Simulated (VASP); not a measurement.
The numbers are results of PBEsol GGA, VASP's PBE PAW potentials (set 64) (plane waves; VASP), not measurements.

VASP input:

POSCAR:
```
HfS2
1
    1.7984440474    -3.1149962549     0.0000000000
    1.7984440474     3.1149962549     0.0000000000
    0.0000000000     0.0000000000     5.8052206465
Hf S
1 2
Direct
  0.0000000000   0.0000000000   0.0000000000
  0.3333330000   0.6666670000   0.2484982130
  0.6666670000   0.3333330000   0.7515017870
```

INCAR:
```
! general
SYSTEM =HfS2
PREC   =Accurate
ENCUT  =520
LREAL  =.FALSE.
LASPH  =.TRUE.

! electronic loop
EDIFF  =1E-6
NELM   =100
ALGO   =Normal   ! blocked Davidson
LMAXMIX=6   ! l cut-off of mixed one-centre charges

! smearing
ISMEAR =0   ! Gaussian
SIGMA  =0.05   ! width (eV)

! functional
GGA    =PS   ! PBEsol

! ions
IBRION =2   ! conjugate gradients
NSW    =60   ! most ionic steps
ISIF   =3
EDIFFG =-0.02

! output
LWAVE  =.FALSE.
LCHARG =.FALSE.
```

### KPOINTS
```
Automatic
0
Gamma
  7 7 4
0 0 0
```

POTCAR, in this order: Hf_pv S (PBE.64 set). Program: vasp_std.

Output of the run:

### OSZICAR
```
...
DAV:   6    -0.241799801118E+02    0.15065E+01   -0.48885E+00  1001   0.112E+01    0.381E+01
DAV:   7    -0.241174289127E+02    0.62551E-01   -0.16744E+00  1127   0.819E+00    0.328E+00
DAV:   8    -0.240610871605E+02    0.56342E-01   -0.26157E-01   994   0.333E+00    0.192E+00
DAV:   9    -0.240581288148E+02    0.29583E-02   -0.32975E-02  1184   0.115E+00    0.827E-01
DAV:  10    -0.240581355182E+02   -0.67035E-05   -0.27904E-03  1120   0.317E-01    0.316E-01
DAV:  11    -0.240582102264E+02   -0.74708E-04   -0.63517E-04  1113   0.151E-01    0.419E-01
DAV:  12    -0.240581518764E+02    0.58350E-04   -0.22532E-04  1057   0.844E-02    0.631E-02
DAV:  13    -0.240581528388E+02   -0.96240E-06   -0.10556E-05  1214   0.242E-02    0.573E-03
DAV:  14    -0.240581529472E+02   -0.10839E-06   -0.56261E-07   854   0.531E-03
   1 F= -.24058153E+02 E0= -.24058153E+02  d E =-.240582E+02
       N       E                     dE             d eps       ncg     rms          rms(c)
DAV:   1    -0.240608006555E+02   -0.26478E-02   -0.10375E-01   861   0.229E+00    0.720E-01
DAV:   2    -0.240591565400E+02    0.16441E-02   -0.69999E-03  1078   0.547E-01    0.186E-01
DAV:   3    -0.240588715074E+02    0.28503E-03   -0.55568E-04  1071   0.156E-01    0.754E-02
DAV:   4    -0.240588068940E+02    0.64613E-04   -0.19306E-04  1099   0.975E-02    0.726E-02
DAV:   5    -0.240588048688E+02    0.20252E-05   -0.95539E-06  1113   0.232E-02    0.595E-02
DAV:   6    -0.240588048860E+02   -0.17167E-07   -0.42186E-06  1036   0.119E-02
   2 F= -.24058805E+02 E0= -.24058805E+02  d E =-.651939E-03
       N       E                     dE             d eps       ncg     rms          rms(c)
DAV:   1    -0.240588508490E+02   -0.45980E-04   -0.20087E-03   875   0.320E-01    0.942E-02
DAV:   2    -0.240588193122E+02    0.31537E-04   -0.13411E-04  1085   0.760E-02    0.226E-02
DAV:   3    -0.240588140322E+02    0.52800E-05   -0.10239E-05  1085   0.213E-02    0.104E-02
DAV:   4    -0.240588130117E+02    0.10205E-05   -0.39398E-06  1106   0.140E-02    0.961E-03
DAV:   5    -0.240588130236E+02   -0.11924E-07   -0.17841E-07   602   0.329E-03
   3 F= -.24058813E+02 E0= -.24058813E+02  d E =-.660076E-03
       N       E                     dE             d eps       ncg     rms          rms(c)
DAV:   1    -0.240607023333E+02   -0.18893E-02   -0.68495E-02   840   0.185E+00    0.309E-01
DAV:   2    -0.240595247453E+02    0.11776E-02   -0.32544E-03  1015   0.412E-01    0.139E-01
DAV:   3    -0.240592821064E+02    0.24264E-03   -0.55328E-04  1112   0.141E-01    0.679E-02
DAV:   4    -0.240592214490E+02    0.60657E-04   -0.10292E-04  1162   0.645E-02    0.501E-02
DAV:   5    -0.240592137960E+02    0.76530E-05   -0.12681E-05  1066   0.240E-02    0.342E-02
DAV:   6    -0.240592125132E+02    0.12828E-05   -0.24446E-06   891   0.110E-02    0.723E-03
DAV:   7    -0.240592124647E+02    0.48470E-07   -0.41328E-07   553   0.435E-03
   4 F= -.24059212E+02 E0= -.24059212E+02  d E =-.399441E-03
       N       E                     dE             d eps       ncg     rms          rms(c)
DAV:   1    -0.240594206016E+02   -0.20809E-03   -0.82208E-03   840   0.639E-01    0.106E-01
DAV:   2    -0.240592800704E+02    0.14053E-03   -0.39085E-04  1015   0.143E-01    0.484E-02
DAV:   3    -0.240592514771E+02    0.28593E-04   -0.66117E-05  1120   0.486E-02    0.236E-02
DAV:   4    -0.240592441734E+02    0.73037E-05   -0.12175E-05  1162   0.222E-02    0.172E-02
DAV:   5    -0.240592429604E+02    0.12129E-05   -0.13549E-06   644   0.837E-03    0.108E-02
DAV:   6    -0.240592425712E+02    0.38924E-06   -0.48126E-07   532   0.535E-03
   5 F= -.24059243E+02 E0= -.24059243E+02  d E =-.429548E-03
       N       E                     dE             d eps       ncg     rms          rms(c)
DAV:   1    -0.240595555146E+02   -0.31255E-03   -0.13272E-02   840   0.709E-01    0.109E-01
DAV:   2    -0.240594702788E+02    0.85236E-04   -0.66494E-04   847   0.191E-01    0.733E-02
DAV:   3    -0.240594422118E+02    0.28067E-04   -0.37004E-05  1064   0.432E-02    0.375E-02
DAV:   4    -0.240594269913E+02    0.15221E-04   -0.34545E-05  1029   0.382E-02    0.123E-02
DAV:   5    -0.240594258674E+02    0.11239E-05   -0.19732E-06   897   0.113E-02    0.997E-03
DAV:   6    -0.240594253649E+02    0.50254E-06   -0.62331E-07   511   0.634E-03
   6 F= -.24059425E+02 E0= -.24059425E+02  d E =-.182794E-03
       N       E                     dE             d eps       ncg     rms          rms(c)
DAV:   1    -0.240610341056E+02   -0.16082E-02   -0.11904E-01   840   0.212E+00    0.331E-01
DAV:   2    -0.240602674793E+02    0.76663E-03   -0.59488E-03   847   0.573E-01    0.219E-01
DAV:   3    -0.240600141979E+02    0.25328E-03   -0.32941E-04  1050   0.129E-01    0.113E-01
DAV:   4    -0.240598771706E+02    0.13703E-03   -0.31421E-04  1029   0.115E-01    0.366E-02
DAV:   5    -0.240598705743E+02    0.65963E-05   -0.19916E-05  1243   0.340E-02    0.325E-02
DAV:   6    -0.240598688824E+02    0.16919E-05   -0.31016E-06   980   0.122E-02    0.112E-02
DAV:   7    -0.240598685186E+02    0.36375E-06   -0.33037E-07   490   0.432E-03
   7 F= -.24059869E+02 E0= -.24059869E+02  d E =-.625947E-03
       N       E                     dE             d eps       ncg     rms          rms(c)
DAV:   1    -0.240649214432E+02   -0.50526E-02   -0.47465E-01   840   0.424E+00    0.668E-01
DAV:   2    -0.240618975612E+02    0.30239E-02   -0.23686E-02   847   0.114E+00    0.442E-01
DAV:   3    -0.240608891241E+02    0.10084E-02   -0.12899E-03  1050   0.256E-01    0.231E-01
DAV:   4    -0.240603325322E+02    0.55659E-03   -0.12811E-03  1036   0.231E-01    0.723E-02
DAV:   5    -0.240603094292E+02    0.23103E-04   -0.81574E-05  1243   0.687E-02    0.642E-02
DAV:   6    -0.240603058617E+02    0.35675E-05   -0.12749E-05  1015   0.247E-02    0.236E-02
DAV:   7    -0.240603050799E+02    0.78186E-06   -0.13517E-06   672   0.860E-03
   8 F= -.24060305E+02 E0= -.24060305E+02  d E =-.106251E-02
       N       E                     dE             d eps       ncg     rms          rms(c)
DAV:   1    -0.240607476640E+02   -0.44180E-03   -0.66350E-02   840   0.163E+00    0.486E-01
DAV:   2    -0.240604318645E+02    0.31580E-03   -0.40264E-03   959   0.431E-01    0.195E-01
DAV:   3    -0.240603557235E+02    0.76141E-04   -0.23469E-04  1080   0.979E-02    0.585E-02
DAV:   4    -0.240603434375E+02    0.12286E-04   -0.60283E-05  1059   0.505E-02    0.397E-02
DAV:   5    -0.240603424961E+02    0.94143E-06   -0.57163E-06  1106   0.160E-02
   9 F= -.24060342E+02 E0= -.24060342E+02  d E =-.374163E-04
       N       E                     dE             d eps       ncg     rms          rms(c)
DAV:   1    -0.240604772322E+02   -0.13379E-03   -0.12569E-02   840   0.710E-01    0.210E-01
DAV:   2    -0.240604182299E+02    0.59002E-04   -0.75536E-04   959   0.187E-01    0.856E-02
DAV:   3    -0.240604027838E+02    0.15446E-04   -0.44553E-05  1066   0.424E-02    0.257E-02
DAV:   4    -0.240603995845E+02    0.31993E-05   -0.11597E-05  1059   0.221E-02    0.172E-02
DAV:   5    -0.240603991017E+02    0.48279E-06   -0.96627E-07   504   0.688E-03
  10 F= -.24060399E+02 E0= -.24060399E+02  d E =-.940219E-04
       N       E                     dE             d eps       ncg     rms          rms(c)
DAV:   1    -0.240608462264E+02   -0.44664E-03   -0.24592E-02   840   0.105E+00    0.125E-01
DAV:   2    -0.240605401156E+02    0.30611E-03   -0.13092E-03  1001   0.258E-01    0.927E-02
DAV:   3    -0.240604873667E+02    0.52749E-04   -0.12465E-04  1120   0.666E-02    0.401E-02
DAV:   4    -0.240604692205E+02    0.18146E-04   -0.25614E-05  1092   0.298E-02    0.184E-02
DAV:   5    -0.240604648521E+02    0.43684E-05   -0.86430E-06  1043   0.185E-02    0.103E-02
DAV:   6    -0.240604644908E+02    0.36130E-06   -0.81139E-07   497   0.677E-03
  11 F= -.24060464E+02 E0= -.24060464E+02  d E =-.653891E-04
```

**OUTCAR**
```
------------------------ aborting loop because EDIFF is reached ----------------------------------------
  FORCE on cell =-STRESS in cart. coord.  units (eV):
  Direction    XX          YY          ZZ          XY          YZ          ZX
  --------------------------------------------------------------------------------------
  Total        0.0225376      0.0225376      0.0347126     -0.0000000      0.0000000     -0.0000000
  in kB        0.5478002      0.5478002      0.8437280     -0.0000000      0.0000000     -0.0000000
  external PRESSURE =       0.6464428 kB  Pullay stress =       0.0000000 kB
  volume of cell :       65.92
      direct lattice vectors                 reciprocal lattice vectors
     1.794229226 -3.107695971 -0.000000000     0.278671194 -0.160890899  0.000000000
     1.794229226  3.107695971  0.000000000     0.278671194  0.160890899  0.000000000
    -0.000000000 -0.000000000  5.910838505     0.000000000 -0.000000000  0.169180735
  FREE ENERGIE OF THE ION-ELECTRON SYSTEM (eV)
  ---------------------------------------------------
  free  energy   TOTEN  =       -24.0604644908 eV

  energy  without entropy=      -24.0604644908  energy(sigma->0) =      -24.06046449

 reached required accuracy - stopping structural energy minimisation
```
(Selected blocks of OUTCAR.)

File CONTCAR:
```
HfS2
   1.00000000000000
     1.7942292259212433   -3.1076959714502750   -0.0000000000000000
     1.7942292259212433    3.1076959714502750    0.0000000000000000
    -0.0000000000000000   -0.0000000000000000    5.9108385051879289
  Hf              S
     1     2
Direct
     0.0000000000000000    0.0000000000000000    1.0000000000000000
     0.3333330000000032    0.6666669999999968    0.2446318488523161
     0.6666669999999968    0.3333330000000032    0.7553681511476839
```

Without a dispersion term in the relaxation, distances and binding between the weakly bound layers, chains or molecules are unreliable, and so is what depends on them.

The compound is HfS2 in the 1T layered structure. This run relaxes it. Symmetry was kept, so distortions that lower it aren't found. The start is the result of an earlier pass.
